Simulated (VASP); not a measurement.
VASP input:

**INCAR**
```
NELM=100
LASPH=.TRUE.
LCHARG=.FALSE.
ALGO=Normal   ! blocked Davidson
LREAL=.FALSE.   ! projection in real space or not
ISIF=2   ! forces and stress, cell fixed
SYSTEM=HgSe
PREC=Accurate
SIGMA=0.1   ! width (eV)
LWAVE=.FALSE.
ISMEAR=1   ! Methfessel-Paxton
GGA=RE   ! revPBE
ENCUT=520
LMAXMIX=6   ! l cut-off of mixed one-centre charges
EDIFF=1E-7   ! SCF stop (eV)
```

**POSCAR**
```
HgSe
6.2068230
  0.0000000000   0.4999999715   0.4999999715
  0.4999999715   0.0000000000   0.4999999715
  0.4999999715   0.4999999715   0.0000000000
Hg Se
1 1
Cartesian
  0.0000000000   0.0000000000   0.0000000000
  0.2499999857   0.2499999857   0.2499999857
```

File KPOINTS:
```
Automatic mesh
0
Gamma
10 10 10
0 0 0
```

POTCAR, in this order: Hg Se (PBE.64 set). Program: vasp_std.

Q: Write an equivalent input for the unnamed code.

A: One equivalent input (not run):
Unnamed-code input:
```yaml
crystal:
  lattice:
    - [0.0000000, 3.1034113, 3.1034113]
    - [3.1034113, 0.0000000, 3.1034113]
    - [3.1034113, 3.1034113, 0.0000000]
  atoms:
    - { symbol: Hg, position: [0.0000000, 0.0000000, 0.0000000] }
    - { symbol: Se, position: [0.2500000, 0.2500000, 0.2500000] }
kpoints:
  mp_grid: { grid: [10, 10, 10] }
hamiltonian:
  xc: revpbe
  pseudopotentials: { kind: paw }
scf:
  occupations: { method: methfessel_paxton, width: 0.1 }
  max_iter: 100
output: { forces: true, stress: true, eigenvalues: true }
```
The two are equivalent in intent, not identical: each code has its own PAW files, so the cut-off isn't converted (ENCUT is set for VASP's; basis.ecutwfc is left out, and the unnamed code then takes the one that its files recommend); the unnamed code stops its SCF on the density residual and VASP on the energy change (EDIFF).

The compound is HgSe in the zinc blende structure. This cell is one point of a volume scan, at 0.94 of the reference volume.
